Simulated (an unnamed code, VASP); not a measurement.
# One calculation of MgSnSb2, two programs

```
Mg Sn Sb
1.0
     4.40320    0.00000    0.00000
    -2.20160    3.81328    0.00000
     0.00000    0.00000    7.15871
Mg Sn Sb
1 1 2
Direct
  0.33333 0.66667 0.96919
  0.66667 0.33333 0.52518
  0.33333 0.66667 0.35620
  0.66667 0.33333 0.89943
```

Change from the starting cell: hydrostatic strain -4.9%.

Alike in both runs: task single point; functional r2SCAN; k mesh 6 × 6 × 4; occupations fermi-dirac, width 0.02 eV; no spin polarisation.

|  | VASP | unnamed code |
| --- | --- | --- |
| version | VASP 6.6.1 | unnamed code |
| potentials or method | VASP PAW PBE potentials, release 64 (Mg, Sn_d, Sb) | plane waves, PAW |
| plane-wave cutoff (eV) | 520 | 500 |
| valence electrons in the cell | 26 | 54 |

The unnamed code gave:

| Property | Result |
| --- | --- |
| pressure (GPa) | 7.7 |
| largest component of the traceless stress (GPa) | 0.80 |
| rms of the force components (eV/Å) | 0.001 |

Problem. Which values does VASP return?

Solution. Pressure (GPa): 7.8; largest component of the traceless stress (GPa): 0.76; rms of the force components (eV/Å): 0.016.

Atom by atom the forces differ by 0.016 eV/Å (rms over components). With one functional, cell and mesh, what is left measures potentials, basis and numerics. The two sets of potentials don't hold the same shells in valence.

Caveats: the PAW data sets were made with another functional, which shifts forces and pressure a little (VASP). The runs have no spin-orbit coupling, so splittings on Sb are missing.

Time and hardware:

|  | VASP | unnamed code |
| --- | --- | --- |
| wall time | not given | 12 s |
| run on | 1 core | 4 threads |
| processor | Intel Xeon Platinum 8375C (Ice Lake) | not recorded |
| launch command | `mpirun -np 1 vasp_std > vasp.out` | `dft run input.yaml --threads 4 --pin off --max-ram 3686MiB --backend cpu --events-out ev --progress --plain --runs-dir out` |

Each time is that of a single run on a host shared with other jobs, which can slow it. A time includes anything else that the run computed. The unnamed code was a development build.
